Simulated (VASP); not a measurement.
Given:

```
CELL_PARAMETERS angstrom
      1.95306    -3.38280     0.00000
      1.95306     3.38280     0.00000
      0.00000     0.00000     5.34429
ATOMIC_POSITIONS crystal
  Mn 0.00000 0.00000 0.50000
  Mn 0.00000 0.00000 0.00000
  Sb 0.33333 0.66667 0.25000
  Sb 0.66667 0.33333 0.75000
```
Starting moments (μB, in the order of the record's atoms Mn Mn Sb Sb): 2.8 2.8 -0.1 -0.1.

These are PBEsol GGA, VASP's PBE PAW potentials (set 64) (plane waves; VASP) values and carry that method's errors. Settings: 500 eV cut-off, 9×9×6 Γ-centred mesh, first-order Methfessel-Paxton smearing of 0.10 eV, potentials Mn_pv Sb.

Unless said otherwise, spin-orbit coupling is left out, though it shifts the bands of the heavy elements here.

**Question.** What does the run give for the cell moment, energy per atom (σ→0), pressure, band gap (on the k-mesh) with the smallest direct gap where there is one?

**Answer.** 
```yaml
band gap (on the k-mesh): none (metal, semimetal or under 0.01 eV)
cell_moment: 5.08 μB
energy per atom (σ→0): -7.105 eV/atom
pressure: 5.14 GPa
```

**Question.** Give the moment on each site (PAW-sphere projection).

**Answer.** 
```tsv
site	moment (μB)
Mn1	2.57
Mn2	2.57
Sb3	-0.10
Sb4	-0.10
```

The absolute energy has meaning only against runs of the same code, potentials and settings.

The compound is MnSb in the NiAs type structure. It was relaxed first under an external pressure of 5 GPa.
